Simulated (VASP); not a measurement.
GeO₂ (quartz): the mBJ gap over mesh and path against the volume, with shape and ions relaxed at each volume; PBEsol's own equilibrium is at 13.668 Å³/atom. VASP (PAW), 520 eV cut-off, 6×6×5 Γ-centred mesh, Gaussian smearing of 0.050 eV, potentials Ge_d O. mBJ is a potential without an energy functional, so only the levels count. Fit the value as a straight line in ln V.

```json
[
 {"V (Å³/atom)": "12.438", "mBJ gap over mesh and path (eV)": "5.680"},
 {"V (Å³/atom)": "12.848", "mBJ gap over mesh and path (eV)": "5.710"},
 {"V (Å³/atom)": "13.258", "mBJ gap over mesh and path (eV)": "5.723"},
 {"V (Å³/atom)": "13.668", "mBJ gap over mesh and path (eV)": "5.723"},
 {"V (Å³/atom)": "14.078", "mBJ gap over mesh and path (eV)": "5.701"},
 {"V (Å³/atom)": "14.488", "mBJ gap over mesh and path (eV)": "5.672"}
]
```

**Question.** Fit the rows as the text says and predict the value at 12.028.

**Answer.** The slope against ln V is -0.05 eV, but it is no usable deformation potential: the gap first rises and then falls with volume, with its maximum inside the rows. The line misses the rows by up to 0.026 and gives 5.708 at 12.028. The run gave 5.636, -0.072 from the line, as a straight line can't follow the curvature that the rows already show.

Left out are failed runs and those whose mesh is unfit for this quantity.

The compound is GeO2 in the quartz structure, a metastable form; rutile is stable.
